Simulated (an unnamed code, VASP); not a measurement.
**Two plane-wave programs on WSeS**

INCAR

```
SYSTEM = WSeS
PREC = Accurate ; ENCUT = 520
EDIFF = 1E-7 ; ISMEAR = 0
SIGMA = 0.04 ; LREAL = .FALSE.
LASPH = .TRUE. ; NELM = 100
ALGO = Normal ; ISIF = 2
LWAVE = .FALSE. ; LCHARG = .TRUE.
LDIPOL = .TRUE. ; IDIPOL = 3
DIPOL = 0.5 0.5 0.423 ; GGA = PS
IVDW = 13 ; LELF = .TRUE.
LVHAR = .TRUE. ; LVACPOTAV = .TRUE.
NBANDS = 20
```

The input KPOINTS:

```
regular mesh
0
G
  12 12 1
  0 0 0
```

File POSCAR:

```
WSeS
1.0
    3.1894747023      0.0000000000      0.0000000000
   -1.5947373512      2.7621661169      0.0000000000
    0.0000000000      0.0000000000     21.4000000000
S W Se
1 1 1
Direct
    0.6666666667      0.3333333333      0.3488942461
    0.3333333333      0.6666666667      0.4207681918
    0.6666666667      0.3333333333      0.5007477412
```

Input for the unnamed code:

```yaml
crystal:
  lattice:
    - [3.1894747023, 0.0, 0.0]
    - [-1.5947373512, 2.7621661169, 0.0]
    - [0.0, 0.0, 21.4]
  atoms:
    - { symbol: S, position: [0.6666666667, 0.3333333333, 0.3488942461] }
    - { symbol: W, position: [0.3333333333, 0.6666666667, 0.4207681918] }
    - { symbol: Se, position: [0.6666666667, 0.3333333333, 0.5007477412] }
basis:
  ecutwfc: 420
kpoints:
  mp_grid: { grid: [12, 12, 1] }
hamiltonian:
  xc: pbesol
  dispersion: d4
  pseudopotentials: { kind: paw, paw: { folder: soft_1 } }
scf:
  occupations: { method: gaussian, width: 0.04 }
  n_extra_bands: 7
  max_iter: 160
output:
  forces: true
  eigenvalues: true
  write_density: true
  write_potential: true
  elf: true
  volumetric_format: npy
efield:
  axis: 3
  dipole_correction: true
```

Alike in both runs: task single point; functional PBEsol; dispersion D4; k mesh 12 × 12 × 1; occupations gaussian, width 0.04 eV; no spin polarisation.

```csv
,VASP,unnamed code
version,VASP 6.6.1,unnamed code
potentials or method,"VASP PAW PBE potentials, release 64 (S, W_sv, Se)","scalar-relativistic, plane waves, PAW"
plane-wave cutoff (eV),520,420
valence electrons in the cell,26,36
```

```tsv
	VASP	unnamed code	unnamed code less VASP
gap on the k mesh at the Fermi level (eV)	1.80	1.80	-0.001
least direct gap on the mesh (eV)	1.91	1.91	+0.001
rms of the force components (eV/Å)	0.019	0.007	-0.0118
```

Atom by atom the forces differ by 0.025 eV/Å (rms over components). The functional is the same, so the differences come from potentials, cutoffs and numerics. The two sets of potentials don't hold the same shells in valence. The unnamed code warned: «pseudo_functional_mismatch».

Caveats: the PAW data sets were made with another functional, which shifts forces and pressure a little (VASP); spin-orbit coupling is left out, which moves the levels of the heavy elements. As with any semilocal functional, this PBEsol gap is likely too small.

Run times:

- unnamed code: 5.7 s of wall time on 2 threads of an Intel Xeon 6975P-C (Granite Rapids), started by `dft run input.yaml --threads 2 --pin off --max-ram 5120MiB --backend cpu --events-out ev --progress --plain --runs-dir out`.

Each run was timed once on a shared host, so it is rough. A run may also have computed things that aren't shown. The unnamed code was a development build.
